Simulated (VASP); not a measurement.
Computed with PBE GGA, VASP's PBE PAW potentials (set 64) (plane waves; VASP).

VASP ran on this input.

### POSCAR
```
Pb32SnTe31
1
   13.1200611136    -0.0000000000    -0.0000000000
   -0.0000000000    13.1200611136     0.0000000000
    0.0000000000     0.0000000000    13.1200611136
Te Pb Sn
31 32 1
Direct
  0.7500000000   0.2500000000   0.2500000000
  0.0000000000   0.5000000000   0.2500000000
  0.0000000000   0.2500000000   0.5000000000
  0.2500000000   0.2500000000   0.2500000000
  0.7500000000   0.7500000000   0.2500000000
  0.0000000000   0.0000000000   0.2500000000
  0.5000000000   0.2500000000   0.5000000000
  0.7500000000   0.5000000000   0.5000000000
  0.0000000000   0.7500000000   0.5000000000
  0.7500000000   0.2500000000   0.7500000000
  0.0000000000   0.5000000000   0.7500000000
  0.0000000000   0.2500000000   0.0000000000
  0.2500000000   0.7500000000   0.2500000000
  0.5000000000   0.0000000000   0.2500000000
  0.2500000000   0.5000000000   0.5000000000
  0.5000000000   0.7500000000   0.5000000000
  0.7500000000   0.0000000000   0.5000000000
  0.2500000000   0.2500000000   0.7500000000
  0.5000000000   0.5000000000   0.7500000000
  0.7500000000   0.7500000000   0.7500000000
  0.0000000000   0.0000000000   0.7500000000
  0.5000000000   0.2500000000   0.0000000000
  0.7500000000   0.5000000000   0.0000000000
  0.0000000000   0.7500000000   0.0000000000
  0.2500000000   0.0000000000   0.5000000000
  0.2500000000   0.7500000000   0.7500000000
  0.5000000000   0.0000000000   0.7500000000
  0.2500000000   0.5000000000   0.0000000000
  0.5000000000   0.7500000000   0.0000000000
  0.7500000000   0.0000000000   0.0000000000
  0.2500000000   0.0000000000   0.0000000000
  0.5000000000   0.0000000000   0.0000000000
  0.7500000000   0.2500000000   0.0000000000
  0.7500000000   0.0000000000   0.2500000000
  0.0000000000   0.0000000000   0.0000000000
  0.2500000000   0.2500000000   0.0000000000
  0.5000000000   0.5000000000   0.0000000000
  0.7500000000   0.7500000000   0.0000000000
  0.2500000000   0.0000000000   0.2500000000
  0.5000000000   0.2500000000   0.2500000000
  0.7500000000   0.5000000000   0.2500000000
  0.5000000000   0.0000000000   0.5000000000
  0.7500000000   0.2500000000   0.5000000000
  0.7500000000   0.0000000000   0.7500000000
  0.0000000000   0.5000000000   0.0000000000
  0.2500000000   0.7500000000   0.0000000000
  0.0000000000   0.2500000000   0.2500000000
  0.2500000000   0.5000000000   0.2500000000
  0.5000000000   0.7500000000   0.2500000000
  0.0000000000   0.0000000000   0.5000000000
  0.2500000000   0.2500000000   0.5000000000
  0.5000000000   0.5000000000   0.5000000000
  0.7500000000   0.7500000000   0.5000000000
  0.2500000000   0.0000000000   0.7500000000
  0.5000000000   0.2500000000   0.7500000000
  0.7500000000   0.5000000000   0.7500000000
  0.0000000000   0.7500000000   0.2500000000
  0.0000000000   0.5000000000   0.5000000000
  0.2500000000   0.7500000000   0.5000000000
  0.0000000000   0.2500000000   0.7500000000
  0.2500000000   0.5000000000   0.7500000000
  0.5000000000   0.7500000000   0.7500000000
  0.0000000000   0.7500000000   0.7500000000
  0.4979370000   0.5013720000   0.2494760000
```

**INCAR**
```
# general
SYSTEM  = Pb32SnTe31
PREC    = Normal
ENCUT   = 400
LREAL   = Auto
LASPH   = T
ISYM    = 0

# electronic loop
EDIFF   = 1E-5
NELM    = 100
NELMIN  = 4
ALGO    = Fast
LMAXMIX = 4

# smearing
ISMEAR  = 0
SIGMA   = 0.05

# functional
GGA     = PE

# ions
IBRION  = 2
NSW     = 60
ISIF    = 2
EDIFFG  = -0.03

# output
LWAVE   = F
LCHARG  = F
```

### KPOINTS
```
Automatic mesh
0
Gamma
1 1 1
0 0 0
```

POTCAR, in this order: Te Pb Sn (PBE.64 set). Program: vasp_gam.

The supercell is sampled at Γ alone, which is coarse: total energies, pressure and levels can be off, energies of defects by several tenths of an eV.

**Question.** What does the run give for the energy per atom (σ→0)?

**Answer.** 
The energy per atom (σ→0) is -3520 meV/atom.

OSZICAR:
```
...
       N       E                     dE             d eps       ncg     rms          rms(c)
DAV:   1    -0.225308159863E+03    0.10022E-02   -0.41627E-01   400   0.102E+00    0.382E-01
RMM:   2    -0.225310363714E+03   -0.22039E-02   -0.25884E-02   386   0.255E-01    0.109E-01
RMM:   3    -0.225310870632E+03   -0.50692E-03   -0.53291E-03   436   0.105E-01    0.110E-01
RMM:   4    -0.225310909206E+03   -0.38574E-04   -0.70419E-04   446   0.415E-02    0.692E-02
RMM:   5    -0.225310895889E+03    0.13316E-04   -0.17233E-04   405   0.218E-02    0.367E-02
RMM:   6    -0.225310898873E+03   -0.29832E-05   -0.52608E-05   304   0.122E-02
  55 F= -.22531090E+03 E0= -.22527299E+03  d E =-.173339E-02
```

The cell is a supercell with a defect, built from PbTe (rock salt): Sn_Te. The run is not spin-polarised, so no state with unpaired spins was tried.
